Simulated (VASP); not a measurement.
Computed with PBE GGA, VASP's PBE PAW potentials (set 64) (plane waves; VASP).

The input files of a VASP run:

### KPOINTS
```
Automatic mesh
0
Gamma
3 3 1
0 0 0
```

**INCAR**
```
ALGO = Normal
DIPOL = 0.5 0.5 0.5
EDIFF = 1E-6
ENCUT = 450
GGA = PE
IDIPOL = 3
ISMEAR = 0
LASPH = .TRUE.
LCHARG = .FALSE.
LDIPOL = .TRUE.
LMAXMIX = 4
LORBIT = 11
LREAL = Auto
LVHAR = .TRUE.
LWAVE = .FALSE.
NELM = 100
NELMIN = 4
PREC = Normal
SIGMA = 0.05
SYMPREC = 1E-4
SYSTEM = Si in layer 2 of a Ge(100) film
```

### POSCAR
```
Si in layer 2 of a Ge(100) film
31.3220
  0.2600686418   0.0000000000   0.0000000000
  0.0000000000   0.2600686418   0.0000000000
  0.0000000000   0.0000000000   1.0000000000
Ge Si H
43 1 16
Cart
  0.2600239075   0.2599880079   0.2722105972
  0.0648075386   0.2599690780   0.3171829447
  0.0646905779   0.0650594687   0.3628857364
  0.2595891117   0.0651177697   0.4083641752
  0.2598544980   0.2600419758   0.4539074303
  0.0650387464   0.2596650571   0.4994849635
  0.0653453260   0.0644876944   0.5456607508
  0.0005004451   0.0650155033   0.5919970012
  0.0010373191   0.0002602303   0.6383436102
  0.0651985262   0.0636500928   0.7264296679
  0.2597715554   0.1299076615   0.2716851785
  0.0645617430   0.1298738608   0.3167911190
  0.0647845095   0.1947829248   0.3627921009
  0.2596316097   0.1948273793   0.4082959267
  0.0000644048   0.1300356028   0.4543007696
  0.0654139739   0.1298613734   0.5001053383
  0.0654186078   0.1950038868   0.5459866870
  0.0004670720   0.1954135339   0.5921605860
  0.0001512927   0.1301732494   0.6377504358
  0.0650930369   0.1305711802   0.6836277674
  0.0653200923   0.1974463577   0.7265804231
  0.1296567662   0.2599732479   0.2720753333
  0.1947518141   0.2597887042   0.3166277294
  0.1947696568   0.0648646206   0.3622419171
  0.1299889348   0.0651621887   0.4082960933
  0.1301015844   0.2600617683   0.4538268582
  0.1949570719   0.2600608790   0.5001436807
  0.1953132680   0.0647856667   0.5464600058
  0.1301601694   0.0648745729   0.5920591157
  0.1300802718   0.0000354129   0.6383659100
  0.1958184660   0.0000241747   0.6845807431
  0.1951301118   0.0655856305   0.7290706534
  0.1293961804   0.1299063663   0.2716208686
  0.1945285960   0.1297784635   0.3162593580
  0.1947446148   0.1946561477   0.3622841849
  0.1299923731   0.1948474019   0.4083498311
  0.1305375823   0.1300318943   0.4543473716
  0.1954252981   0.1300414962   0.5007602516
  0.1953674733   0.1953484663   0.5464713008
  0.1303109805   0.1952733815   0.5921860663
  0.1299682763   0.1300585978   0.6378013247
  0.1950751587   0.1300209321   0.6833768831
  0.1952541674   0.1945047593   0.7289808437
  0.0655871203   0.0004148153   0.6819300195
  0.0003551274   0.0390382475   0.2418571607
  0.0004184126   0.2208996997   0.2418423833
  0.1040518042   0.0628876477   0.7570480067
  0.0259713071   0.0624444844   0.7564935832
  0.0000492773   0.1691166911   0.2414272048
  0.0001432115   0.0908088919   0.2412700354
  0.1043358902   0.1979691532   0.7569803282
  0.0260408887   0.1983741210   0.7566493351
  0.1293955122   0.0390868788   0.2417798349
  0.1293186262   0.2208724247   0.2416641591
  0.2341405481   0.0666615282   0.7595549980
  0.1557417361   0.0659203065   0.7589941937
  0.1295243286   0.1690978064   0.2413655155
  0.1294367463   0.0908446726   0.2411908074
  0.2343268392   0.1933951068   0.7593936651
  0.1559497174   0.1941658699   0.7591062355
```

POTCAR, in this order: Ge Si H (PBE.64 set). Program: vasp_std. Read from the step before: WAVECAR.

The resulting files:

### OSZICAR
```
       N       E                     dE             d eps       ncg     rms          rms(c)
DAV:   1    -0.247342485728E+03   -0.24734E+03   -0.23540E-05  1732   0.490E-02    0.689E-03
DAV:   2    -0.247342470462E+03    0.15266E-04   -0.35433E-05  1644   0.711E-02    0.503E-03
DAV:   3    -0.247342464312E+03    0.61499E-05   -0.40014E-06  1316   0.245E-02    0.117E-03
DAV:   4    -0.247342464555E+03   -0.24294E-06   -0.32522E-06  1236   0.416E-03
   1 F= -.24734246E+03 E0= -.24734246E+03  d E =-.368136E-12
```

OUTCAR:
```
------------------------ aborting loop because EDIFF is reached ----------------------------------------
  FORCE on cell =-STRESS in cart. coord.  units (eV):
  Direction    XX          YY          ZZ          XY          YZ          ZX
  --------------------------------------------------------------------------------------
  Total       10.5788597     10.6787599      0.3994067     -0.0337460     -0.3527849     -0.5288454
  in kB        8.1550195      8.2320305      0.3078942     -0.0260141     -0.2719544     -0.4076758
  external PRESSURE =       5.5649814 kB  Pullay stress =       0.0000000 kB
  volume of cell :     2078.38
      direct lattice vectors                 reciprocal lattice vectors
     8.145870000  0.000000000  0.000000000     0.122761596  0.000000000  0.000000000
     0.000000000  8.145870000  0.000000000     0.000000000  0.122761596  0.000000000
     0.000000000  0.000000000 31.322000000     0.000000000  0.000000000  0.031926441
 POSITION                                       TOTAL-FORCE (eV/Angst)
 -----------------------------------------------------------------------------------
      8.14447      8.14334      8.52618         0.018049      0.006917      0.000480
      2.02990      8.14275      9.93480         0.001677     -0.001269      0.010798
      2.02624      2.03779     11.36631         0.008162     -0.007494     -0.014554
      8.13085      2.03962     12.79078         0.013173     -0.007384     -0.007826
      8.13916      8.14503     14.21729        -0.005414     -0.006727      0.018907
      2.03714      8.13323     15.64487        -0.004465     -0.001427      0.013691
      2.04675      2.01988     17.09119         0.009073      0.001655      0.002194
      0.01567      2.03642     18.54253        -0.010307     -0.004149      0.004564
      0.03249      0.00815     19.99420         0.002369      0.000624     -0.006018
      2.04215      1.99365     22.75323         0.008291      0.003503     -0.011762
      8.13656      4.06897      8.50972         0.011910      0.000043     -0.006430
      2.02220      4.06791      9.92253        -0.004592     -0.001080     -0.010792
      2.02918      6.10099     11.36337        -0.000613      0.004661      0.001053
      8.13218      6.10238     12.78865         0.014030      0.013543     -0.014570
      0.00202      4.07298     14.22961        -0.001937     -0.006012     -0.002117
      2.04890      4.06752     15.66430         0.004652      0.003658      0.000323
      2.04904      6.10791     17.10140         0.006048     -0.000408     -0.005510
      0.01463      6.12074     18.54765         0.008358     -0.003789     -0.000432
      0.00474      4.07729     19.97562         0.006986      0.002012      0.001649
      2.03884      4.08975     21.41259         0.000161     -0.003852      0.009322
      2.04596      6.18441     22.75795        -0.000822     -0.003078     -0.007249
      4.06111      8.14288      8.52194        -0.012696      0.014446     -0.014368
      6.10002      8.13710      9.91741         0.004631     -0.001715      0.016614
      6.10058      2.03169     11.34614        -0.006857     -0.006025     -0.007041
      4.07151      2.04101     12.78865        -0.000833      0.005707      0.006244
      4.07504      8.14565     14.21476        -0.003931      0.000245      0.006526
      6.10645      8.14563     15.66550         0.005860      0.004226     -0.000455
      6.11760      2.02922     17.11622         0.001339      0.012041     -0.006793
      4.07688      2.03200     18.54448         0.000996      0.002876     -0.002171
      4.07437      0.00111     19.99490         0.004090     -0.006538      0.011905
      6.13343      0.00076     21.44244        -0.024482     -0.000962      0.010486
      6.11187      2.05427     22.83595         0.023740     -0.004527     -0.016189
      4.05295      4.06893      8.50771        -0.014673     -0.008951      0.002308
      6.09302      4.06492      9.90588        -0.010997     -0.007446      0.001547
      6.09979      6.09702     11.34747        -0.004783     -0.006718     -0.012710
      4.07162      6.10301     12.79033        -0.003881      0.001224     -0.011434
      4.08870      4.07286     14.23107         0.010028     -0.001442      0.007564
      6.12111      4.07316     15.68481         0.016981      0.005492     -0.010493
      6.11930      6.11870     17.11657         0.006908     -0.009236     -0.002849
      4.08160      6.11635     18.54845         0.002538     -0.014501     -0.006489
      4.07087      4.07370     19.97721         0.016776      0.003304     -0.016483
      6.11014      4.07252     21.40473        -0.007669     -0.001427      0.005760
      6.11575      6.09228     22.83314        -0.004172      0.004145      0.004770
      2.05432      0.01299     21.35941        -0.002254      0.004248     -0.005981
      0.01112      1.22276      7.57545        -0.011873      0.000983      0.006209
      0.01311      6.91902      7.57499        -0.009009     -0.004830     -0.001213
      3.25911      1.96977     23.71226         0.000626      0.007989     -0.000145
      0.81347      1.95589     23.69489        -0.024020      0.005659      0.004921
      0.00154      5.29707      7.56198        -0.008727     -0.003855      0.005559
      0.00449      2.84432      7.55706        -0.008736      0.010273      0.007290
      3.26801      6.20079     23.71014        -0.001985     -0.002255      0.004759
      0.81565      6.21347     23.69977        -0.001150     -0.001705      0.000703
      4.05293      1.22428      7.57303         0.006736     -0.006598      0.009279
      4.05052      6.91817      7.56940         0.003755      0.009945      0.009934
      7.33375      2.08797     23.79078        -0.006456     -0.004152      0.002492
      4.87814      2.06476     23.77322        -0.010750     -0.003523      0.012293
      4.05696      5.29648      7.56005        -0.005477      0.004165      0.003167
      4.05422      2.84544      7.55458        -0.005408      0.000461      0.002408
      7.33959      6.05752     23.78573        -0.005760      0.004094     -0.000854
      4.88466      6.08166     23.77673         0.006784      0.004937     -0.002791
 -----------------------------------------------------------------------------------
    total drift:                                0.117183     -0.066316      0.202283
  FREE ENERGIE OF THE ION-ELECTRON SYSTEM (eV)
  ---------------------------------------------------
  free  energy   TOTEN  =      -247.3424645548 eV

  energy  without entropy=     -247.3424645548  energy(sigma->0) =     -247.34246455

 total charge

# of ion       s       p       d       tot
------------------------------------------
    1        1.101   1.370   0.081   2.553
    2        1.120   1.241   0.054   2.415
    3        1.127   1.219   0.055   2.401
    4        1.130   1.217   0.055   2.402
    5        1.131   1.214   0.055   2.400
    6        1.132   1.213   0.055   2.400
    7        1.131   1.210   0.054   2.396
    8        1.130   1.213   0.055   2.398
    9        1.122   1.230   0.056   2.408
   10        1.098   1.385   0.082   2.565
   11        1.102   1.367   0.081   2.550
   12        1.120   1.241   0.054   2.414
   13        1.127   1.218   0.055   2.400
   14        1.130   1.217   0.055   2.402
   15        1.131   1.213   0.055   2.399
   16        1.132   1.210   0.054   2.397
   17        1.131   1.211   0.055   2.397
   18        1.130   1.213   0.055   2.398
   19        1.127   1.217   0.055   2.400
   20        1.120   1.233   0.053   2.406
   21        1.098   1.385   0.082   2.565
   22        1.101   1.369   0.081   2.552
   23        1.120   1.242   0.054   2.416
   24        1.127   1.219   0.055   2.401
...
```
(Selected blocks of OUTCAR.)

The cell is a thin slab with vacuum, built from Ge (diamond).
